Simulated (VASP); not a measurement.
# ZnCl (P1) in VASP: single point with r2SCAN

Aim: the single point of ZnCl with r2SCAN.

Program: VASP 6.6.1. These are calculated values, not measurements. Logs are shortened: lines on timing, memory, paths and dates and some standing lists are left out, and cuts for length are marked.

## (1) The crystal as given

The typed cell holds 2 atoms: a = 3.534 Å, b = 3.548 Å, c = 3.542 Å, α = 90.70°, β = 90.57°, γ = 89.11°.

The cell was built by a generator and needn't be a form met in nature.

## (2) Single point, r2SCAN

The input, POSCAR:

```
ZnCl
1.0
    3.5336907000      0.0274539000     -0.0176515200
    0.0274539000      3.5473784300     -0.0216092800
   -0.0176515200     -0.0216092800      3.5423585600
Zn Cl
1 1
Direct
    0.4838760000      0.5201580000      0.4822960000
    0.0144960000      0.0111300000      0.9968800000
```

The input, INCAR.step1:

```
SYSTEM = ZnCl
PREC = Accurate
ENCUT = 520
ISMEAR = -1
SIGMA = 0.1
LREAL = .FALSE.
LASPH = .TRUE.
NELM = 60
NBANDS = 16
GGA = PE
ALGO = Normal
EDIFF = 1E-4
LWAVE = .TRUE.
LCHARG = .FALSE.
```

The input, INCAR.step2:

```
SYSTEM = ZnCl
PREC = Accurate
ENCUT = 520
EDIFF = 1E-6
ISMEAR = -1
SIGMA = 0.1
LREAL = .FALSE.
LASPH = .TRUE.
NELM = 60
ALGO = Normal
ISIF = 2
LWAVE = .FALSE.
LCHARG = .FALSE.
METAGGA = R2SCAN
LMIXTAU = .TRUE.
NBANDS = 16
ISTART = 1
```

The input, KPOINTS:

```
Automatic mesh
0
Gamma
  5 5 5
  0 0.5 0.5
```

Potentials or basis: VASP PAW PBE potentials, release 64 (Zn, Cl).

Launch:

```bash
$ cat potpaw_PBE.64/Zn/POTCAR potpaw_PBE.64/Cl/POTCAR > POTCAR
$ cp INCAR.step1 INCAR
$ mpirun -np 1 vasp_std > vasp.out
$ cp INCAR.step2 INCAR
$ mpirun -np 1 vasp_std > vasp.out
```

OUTCAR:

```text
SYSTEM = ZnCl
   PREC = Accurate
   ENCUT = 520
   EDIFF = 1E-6
   ISMEAR = -1
   LREAL = .FALSE.
   LASPH = .TRUE.
   NELM = 60
   ISIF = 2
   METAGGA = R2SCAN
   ISTART = 1

 ion  position               nearest neighbor table
   1  0.484  0.520  0.482-
   2  0.014  0.011  0.997-

  LATTYP: Found a triclinic cell.
 ALAT       =     7.9374560701
 B/A-ratio  =     1.0024823809
 C/A-ratio  =     1.3304282738
 COS(alpha) =     0.0003671465
 COS(beta)  =     0.5919167522
 COS(gamma) =     0.8034627455

  Lattice vectors:

 A1 = (   7.0850329200,   0.0765170800,  -3.5776616000)
 A2 = (   7.0948353000,   3.6022862300,  -0.0569123200)
 A3 = (   3.5140859400,  -7.0240844000,  -7.0591500800)

Analysis of symmetry for initial positions (statically):
=====================================================================
 Subroutine PRICEL returns:
 Original cell was already a primitive cell.

 Routine SETGRP: Setting up the symmetry group for a
 triclinic supercell.

 Subroutine GETGRP returns: Found  1 space group operations
 (whereof  1 operations were pure point group operations)
 out of a pool of  2 trial point group operations.

The static configuration has the point symmetry C_1 .

Analysis of symmetry for dynamics (positions and initial velocities):
=====================================================================
 Subroutine PRICEL returns:
 Original cell was already a primitive cell.

 Routine SETGRP: Setting up the symmetry group for a
 triclinic supercell.

 Subroutine GETGRP returns: Found  1 space group operations
 (whereof  1 operations were pure point group operations)
 out of a pool of  2 trial point group operations.

The dynamic configuration has the point symmetry C_1 .

 Subroutine INISYM returns: Found  1 space group operations
 (whereof  1 operations are pure point group operations),
 and found     1 'primitive' translations

----------------------------------------------------------------------------------------

                                     Primitive cell

  volume of cell :      44.3993

  direct lattice vectors                    reciprocal lattice vectors
     3.533690700  0.027453900 -0.017651520     0.283014175 -0.002181796  0.001396946
     0.027453900  3.547378430 -0.021609280    -0.002181796  0.281925610  0.001708945
    -0.017651520 -0.021609280  3.542358560     0.001396946  0.001708945  0.282315178

  length of vectors
     3.533841431  3.547550479  3.542468448     0.283026032  0.281939232  0.282323806

  position of ions in fractional coordinates (direct lattice)
     0.483876000  0.520158000  0.482296000
     0.014496000  0.011130000  0.996880000

  ion indices of the primitive-cell ions
   primitive index   ion index
                 1           1
                 2           2

----------------------------------------------------------------------------------------

 KPOINTS: Automatic mesh

Automatic generation of k-mesh.
 Grid dimensions read from file:
 generate k-points for:    5    5    5

 Generating k-lattice:

  Cartesian coordinates                     Fractional coordinates (reciprocal lattice)
     0.056602835 -0.000436359  0.000279389     0.200000000 -0.000000000  0.000000000
    -0.000436359  0.056385122  0.000341789    -0.000000000  0.200000000  0.000000000
     0.000279389  0.000341789  0.056463036    -0.000000000  0.000000000  0.200000000

  Length of vectors
     0.056605206  0.056387846  0.056464761

  Shift w.r.t. Gamma in fractional coordinates (k-lattice)
     0.000000000  0.500000000  0.500000000

 Subroutine IBZKPT returns following result:
 ===========================================

 Found     63 irreducible k-points:

 Following reciprocal coordinates:
            Coordinates               Weight
  0.000000  0.100000  0.100000      2.000000
  0.200000  0.100000  0.100000      2.000000
  0.400000  0.100000  0.100000      2.000000
 -0.400000  0.100000  0.100000      2.000000
 -0.200000  0.100000  0.100000      2.000000
  0.000000  0.300000  0.100000      2.000000
[... 16 lines left out ...]
  0.400000 -0.100000  0.100000      2.000000
 -0.400000 -0.100000  0.100000      2.000000
 [... further k-points ...]
   k-points           NKPTS =     63   k-points in BZ     NKDIM =     63   number of bands    NBANDS=     16
   number of dos      NEDOS =    301   number of ions     NIONS =      2
   total plane-waves  NPLWV =  21952
   dimension x,y,z NGX =    28 NGY =   28 NGZ =   28
   dimension x,y,z NGXF=    56 NGYF=   56 NGZF=   56
   ions per type =               1   1
   NGX,Y,Z   is equivalent  to a cutoff of  13.17, 13.12, 13.14 a.u.
   NGXF,Y,Z  is equivalent  to a cutoff of  26.34, 26.24, 26.28 a.u.
 SYSTEM =  ZnCl
   PREC   = accura    normal or accurate (medium, high low for compatibility)
   ISTART =      1    job   : 0-new  1-cont  2-samecut
   ICHARG =      0    charge: 1-file 2-atom 10-const
   ISPIN  =      1    spin polarized calculation?
   LNONCOLLINEAR =      F non collinear calculations
   LSORBIT =      F    spin-orbit coupling
   LASPH  =      T    aspherical Exc in radial PAW
   ENCUT  =  520.0 eV  38.22 Ry    6.18 a.u.   6.57  6.60  6.59*2*pi/ulx,y,z
   NELM   =     60;   NELMIN=  2; NELMDL=  0     # of ELM steps
   EDIFF  = 0.1E-05   stopping-criterion for ELM
   LREAL  =      F    real-space projection
   EDIFFG = 0.1E-04   stopping-criterion for IOM
   NSW    =      0    number of steps for IOM
   IBRION =     -1    ionic relax: 0-MD 1-quasi-New 2-CG
   NFREE  =      0    steps in history (QN), initial steepest desc. (CG)
   ISIF   =      2    stress and relaxation
   ISYM   =      2    0-nonsym 1-usesym 2-fastsym
   POTIM  = 0.5000    time-step for ionic-motion
   TEBEG  =    0.0;   TEEND  =   0.0 temperature during run
   PSTRESS=    0.0 pullay stress
   NELECT =      19.0000    total number of electrons
   NUPDOWN=      -1.0000    fix difference up-down
   EMIN   =  10.00;   EMAX   =-10.00  energy-range for DOS
   EFERMI =   0.00;   METHOD = LEGACY
   ISMEAR =    -1;   SIGMA  =   0.10  broadening in eV -4-tet -1-fermi 0-gaus
   EFERMI_NEDOS =   21; number of points for ismear=-14 and -15
   IALGO  =     38    algorithm
   IMIX   =      4    mixing-type and parameters
     AMIX     =   0.40;   BMIX     =  1.00
     AMIX_MAG =   1.60;   BMIX_MAG =  1.00
  volume/ion in A,a.u.               =      22.20       149.81
  Fermi-wavevector in a.u.,A,eV,Ry     =   1.233675  2.331308 20.707444  1.521954
  Thomas-Fermi vector in A             =   2.368396
   LORBIT       =      0    0 simple, 1 ext, 2 COOP (PROOUT), +10 PAW based schemes
   METAGGA = R2SCAN    functional components
   LHFCALC =     F    Hartree Fock is set to
   AEXX    =    0.0000 exact exchange contribution
   IVDW    =     0    specifies the selected vdW correction
   LEPSILON=     F    determine dielectric tensor
   LRPA    =     F    only Hartree local field effects (RPA)
 non-spin polarized calculation
  energy-cutoff  :      520.00
  volume of cell :       44.40
 maximum number of plane-waves:      1212
 NGX is ok and might be reduce to    28
   NGX = 13   NGY = 13   NGZ = 13

 number of electron      19.0000013 magnetization

 Free energy of the ion-electron system (eV)
  ---------------------------------------------------
  ext. energy  EPLUGINS =         0.00000000
  ---------------------------------------------------
  free energy    TOTEN  =       -15.16785133 eV

  energy without entropy =      -15.10625872  energy(sigma->0) =      -15.13705503

 E-fermi :   1.9905     XC(G=0):  -9.8920

 val. band max:        1.9810202688   @ k =   0.4000   0.3000   0.3000
 cond. band min:       2.0372370558   @ k =   0.4000  -0.3000   0.3000
 fundamental gap:      0.0562167869
 Fermi energy:         1.9905062446

 k-point     1 :       0.0000    0.1000    0.1000
  band No.  band energies     occupation
      1     -14.5787      2.00000
      2      -5.1118      2.00000
      3      -5.0998      2.00000
      4      -4.9635      2.00000
      5      -4.9539      2.00000
      6      -4.9461      2.00000
[... 8 lines left out ...]
     15      11.8128      0.00000
     16      15.7147      0.00000

 k-point     2 :       0.2000    0.1000    0.1000
  band No.  band energies     occupation
      1     -14.4643      2.00000
      2      -5.0928      2.00000
      3      -5.0839      2.00000
      4      -4.9883      2.00000
      5      -4.9858      2.00000
      6      -4.9526      2.00000
[... 8 lines left out ...]
     15      12.6652      0.00000
     16      15.2920      0.00000

 k-point     3 :       0.4000    0.1000    0.1000
  band No.  band energies     occupation
      1     -14.2644      2.00000
      2      -5.1218      2.00000
      3      -5.0796      2.00000
      4      -5.0508      2.00000
      5      -5.0152      2.00000
      6      -4.9443      2.00000
[... 8 lines left out ...]
     15      14.8891      0.00000
     16      15.1769      0.00000

 k-point     4 :      -0.4000    0.1000    0.1000
  band No.  band energies     occupation
      1     -14.2639      2.00000
      2      -5.1225      2.00000
      3      -5.0807      2.00000
      4      -5.0495      2.00000
      5      -5.0161      2.00000
      6      -4.9444      2.00000
[... 8 lines left out ...]
     15      14.8585      0.00000
     16      15.1561      0.00000
[... 324 lines left out ...]
 k-point    22 :       0.2000   -0.1000    0.1000
  band No.  band energies     occupation
      1     -14.4629      2.00000
      2      -5.0941      2.00000
      3      -5.0857      2.00000
      4      -4.9876      2.00000
      5      -4.9866      2.00000
      6      -4.9545      2.00000
[... 8 lines left out ...]
     15      12.6731      0.00000
     16      15.1199      0.00000

 k-point    23 :       0.4000   -0.1000    0.1000
  band No.  band energies     occupation
      1     -14.2634      2.00000
      2      -5.1260      2.00000
      3      -5.0858      2.00000
      4      -5.0503      2.00000
      5      -5.0143      2.00000
      6      -4.9467      2.00000
[... 8 lines left out ...]
     15      14.6125      0.00000
     16      15.0454      0.00000

 k-point    24 :      -0.4000   -0.1000    0.1000
  band No.  band energies     occupation
      1     -14.2659      2.00000
      2      -5.1198      2.00000
      3      -5.0781      2.00000
      4      -5.0586      2.00000
      5      -5.0119      2.00000
      6      -4.9460      2.00000
[... 8 lines left out ...]
     15      14.7329      0.00000
     16      15.1714      0.00000

 [... further k-points ...]
[... 5 lines left out ...]
  --------------------------------------------------------------------------------------
  -------------------------------------------------------------------------------------
  Total       -1.1478390     -1.1461111     -1.1341604      0.0912680     -0.1025298     -0.0598238
  in kB      -41.4205474    -41.3581949    -40.9269475      3.2934691     -3.6998578     -2.1587833
  external PRESSURE =     -41.2352299 kB  Pullay stress =       0.0000000 kB

 VOLUME and BASIS-vectors are now :
 -----------------------------------------------------------------------------
  energy-cutoff  :      520.00
  volume of cell :       44.40
      direct lattice vectors                 reciprocal lattice vectors
     3.533690700  0.027453900 -0.017651520     0.283014175 -0.002181796  0.001396946
     0.027453900  3.547378430 -0.021609280    -0.002181796  0.281925610  0.001708945
    -0.017651520 -0.021609280  3.542358560     0.001396946  0.001708945  0.282315178

 POSITION                                       TOTAL-FORCE (eV/Angst)
 -----------------------------------------------------------------------------------
      1.71564      1.84806      1.68868        -0.090805      0.024802     -0.041204
      0.03393      0.01834      3.53081         0.090805     -0.024802      0.041204
 -----------------------------------------------------------------------------------
    total drift:                               -0.003988     -0.009172      0.006366

  FREE ENERGIE OF THE ION-ELECTRON SYSTEM (eV)
  ---------------------------------------------------
  free  energy   TOTEN  =       -15.1678513281 eV

  energy  without entropy=      -15.1062587225  energy(sigma->0) =      -15.13705503
```

Run time: 91 s. Hardware: 1 thread of AMD EPYC 9R45 (Zen 5), shared host; peak memory 0.15 GiB.

What came out:

* Free energy: -15.1679 eV
* Pressure: -4.1 GPa
* Largest force: 0.103 eV/Å
* Band gap on the k mesh: none (metal or under the smearing width)

Forces in eV/Å, atoms in the order of the input:
```
Zn  -0.091  0.025 -0.041
Cl   0.091 -0.025  0.041
```

Caveat: the PAW data sets were made with another functional, which shifts forces and pressure a little; an odd number of electrons without spin polarisation forces a metal; a magnetic or distorted state may lie lower.
